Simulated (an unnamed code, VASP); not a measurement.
**Two plane-wave programs on Si3Sn**

INCAR

```
SYSTEM = Si3Sn
  ALGO = Normal
  EDIFF = 1E-7
  EDIFFG = -0.05
  ENCUT = 600
  GGA = CA
  IBRION = 2
  ISIF = 3
  ISMEAR = 0
  LASPH = .TRUE.
  LCHARG = .FALSE.
  LREAL = .FALSE.
  LWAVE = .FALSE.
  NELM = 100
  NSW = 100
  PREC = Accurate
  SIGMA = 0.1
```

Contents of KPOINTS:

```
k-points
0
G
  6 6 6
  0 0 0
```

POSCAR

```
Si3Sn
1.0
    3.3915564296      0.0000000000      0.0000000000
    0.0000000000      3.3915564296      0.0000000000
    0.0000000000      0.0000000000      3.3915564296
Si Sn
3 1
Direct
    0.0000000000      0.5000000000      0.5000000000
    0.5000000000      0.0000000000      0.5000000000
    0.5000000000      0.5000000000      0.0000000000
    0.0000000000      0.0000000000      0.0000000000
```

Input for the unnamed code:

```yaml
crystal:
  lattice:
    - [3.3915564296, 0.0, 0.0]
    - [0.0, 3.3915564296, 0.0]
    - [0.0, 0.0, 3.3915564296]
  atoms:
    - { symbol: Si, position: [0.0, 0.5, 0.5] }
    - { symbol: Si, position: [0.5, 0.0, 0.5] }
    - { symbol: Si, position: [0.5, 0.5, 0.0] }
    - { symbol: Sn, position: [0.0, 0.0, 0.0] }
basis:
  ecutwfc: 420
kpoints:
  mp_grid: { grid: [6, 6, 6] }
hamiltonian:
  xc: lda
scf:
  occupations: { method: gaussian, width: 0.1 }
output:
  forces: true
  stress: true
  eigenvalues: true
relax:
  adjacent_minimum: "off"
  f_tol: 0.05
  max_steps: 80
  cell: { stress_tol: 0.5 }
```

The cell comes from a database or a generator and needn't be the stable form of this composition.

Alike in both runs: task relaxation of cell and atoms; functional LDA; k mesh 6 × 6 × 6; occupations gaussian, width 0.1 eV; no spin polarisation.

```csv
,VASP,unnamed code
version,VASP 6.6.1,unnamed code
potentials or method,"VASP PAW LDA potentials, release 64 (Si, Sn_d)","scalar-relativistic, plane waves, PAW"
plane-wave cutoff (eV),600,420
valence electrons in the cell,26,26
```

```csv
,VASP,unnamed code,unnamed code less VASP
"gap on the k mesh at the Fermi level, each at its own relaxed structure (eV)",none,none,-
relaxed volume (Å³/atom),17.54,17.47,-0.069
relaxed cell length with the largest relative difference (Å),4.124,4.119,-0.0054
energy change over the relaxation (meV/atom),-2366,-2357,+8.8
```

A gap of «none» marks a metal or a gap that the smearing closes.

Caveats: the volume moved by over 15 % (VASP).

Run times:

|  | unnamed code | VASP |
| --- | --- | --- |
| wall time | 19 s | not given |
| run on | 1 thread | 1 core |
| processor | Arm Neoverse N1 | AMD EPYC 7R43 (Zen 3) |
| launch command | `dft run input.yaml --threads 1 --pin off --max-ram 2560MiB --backend cpu --events-out ev --progress --plain --runs-dir out` | `mpirun -np 1 vasp_std > vasp.out` |

Each run was timed once on a shared host, so it is rough. The unnamed code's time covers its whole relaxation, of 9 steps. The unnamed code was a development build. These times show the scale of the cost.
